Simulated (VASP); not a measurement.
These are r2SCAN meta-GGA, VASP's PBE PAW potentials (set 64) (plane waves; VASP) values and carry that method's errors. For the first row: Settings: 520 eV cut-off, 8×8×8 Γ-centred mesh, Gaussian smearing of 0.050 eV, potentials Mg Se.

```csv
system,energy (eV/atom)
MgSe (rock salt),-10.6900
Mg atom,-2.4364
Se atom,-11.7856
```

Atoms are spin-polarised in a large box without symmetry, with the spin fixed by Hund's rule, and may not be in the lowest state of each functional; no zero-point energy is added.

What is the cohesive energy per atom of MgSe?

The references average (1×(-2.4364) + 1×(-11.7856))/2 = -7.1110 eV, so the cohesive energy is -7.1110 − (-10.6900) = 3.579 eV/atom.
